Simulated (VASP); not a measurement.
Here is a VASP 6.6.1 calculation.

File INCAR:

```
  PREC = Accurate
  ENCUT = 600
  EDIFF = 1E-6
  ISMEAR = -1
  SIGMA = 0.05
  LREAL = False
  LASPH = True
  NELM = 100
  ALGO = Normal
  ISIF = 3
  LWAVE = False
  LCHARG = False
  IBRION = 2
  NSW = 80
  EDIFFG = -0.02
```

KPOINTS

```
regular mesh
0
Gamma
  19 19 19
```

POSCAR

```
Li
1.0
    0.0000000000      2.1160832231      2.1160832231
    2.1160832231      0.0000000000      2.1160832231
    2.1160832231      2.1160832231      0.0000000000
Li
1
Direct
    0.0000000000      0.0000000000      0.0000000000
```

Potentials or basis: VASP PAW LDA potentials, release 64 (Li_sv).

The run is started by

```console
$ cat potpaw_LDA.64/Li_sv/POTCAR > POTCAR
$ mpirun -np 1 vasp_std > vasp.out
```

(1) What does it give for the band gap on the k mesh?

Answers

(1) none (metal or under the smearing width).

Caveat: the relaxation stopped at its first step, so nothing moved.

Run time: the LDA cell relaxation behind this took 13 s on one MPI rank of Intel Xeon Platinum 8259CL (Skylake/Cascade Lake). The host was shared with other jobs, which can slow a run.
